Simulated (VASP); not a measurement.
OSZICAR of a VASP run on Be2C (antifluorite):

File OSZICAR:
```
       N       E                     dE             d eps       ncg     rms          rms(c)
DAV:   1     0.549939543690E+01    0.54994E+01   -0.42088E+03   464   0.929E+02
DAV:   2    -0.180189186402E+02   -0.23518E+02   -0.22533E+02   752   0.127E+02
DAV:   3    -0.184351418568E+02   -0.41622E+00   -0.41622E+00   544   0.180E+01
DAV:   4    -0.184367154220E+02   -0.15736E-02   -0.15736E-02   752   0.123E+00
DAV:   5    -0.184367169563E+02   -0.15343E-05   -0.15343E-05   560   0.271E-02    0.515E+00
DAV:   6    -0.186118059270E+02   -0.17509E+00   -0.25205E+01   528   0.278E+01    0.613E+00
DAV:   7    -0.174027240283E+02    0.12091E+01   -0.70858E+00   544   0.146E+01    0.105E+00
DAV:   8    -0.174038931525E+02   -0.11691E-02   -0.73319E-02   488   0.318E+00    0.273E-01
DAV:   9    -0.174028288572E+02    0.10643E-02   -0.23404E-03   648   0.340E-01    0.131E-01
DAV:  10    -0.174026059820E+02    0.22288E-03   -0.69921E-05   520   0.133E-01    0.287E-02
DAV:  11    -0.174025943046E+02    0.11677E-04   -0.33562E-05   624   0.405E-02    0.676E-03
DAV:  12    -0.174025944436E+02   -0.13902E-06   -0.10162E-06   456   0.805E-03
   1 F= -.17402594E+02 E0= -.17402594E+02  d E =-.427302E-18
```

Task: Which electronic solver shows in the log?

Result: It is blocked Davidson (ALGO = Normal, or the opening steps of other solvers). The INCAR had ALGO = Normal.

Task: Can the final energy be trusted as converged?

Result: The run converged. It stopped with EDIFF = 1E-6, NELM = 100 (PBE GGA, plane waves, VASP's PBE PAW potentials (set 64)).

The compound is Be2C in the antifluorite structure. The cell was not relaxed at this level. The run is one of a series of settings (AMIX = 1.0, BMIX = 1.0, IMIX = 4 against the base run), some of them coarse on purpose.
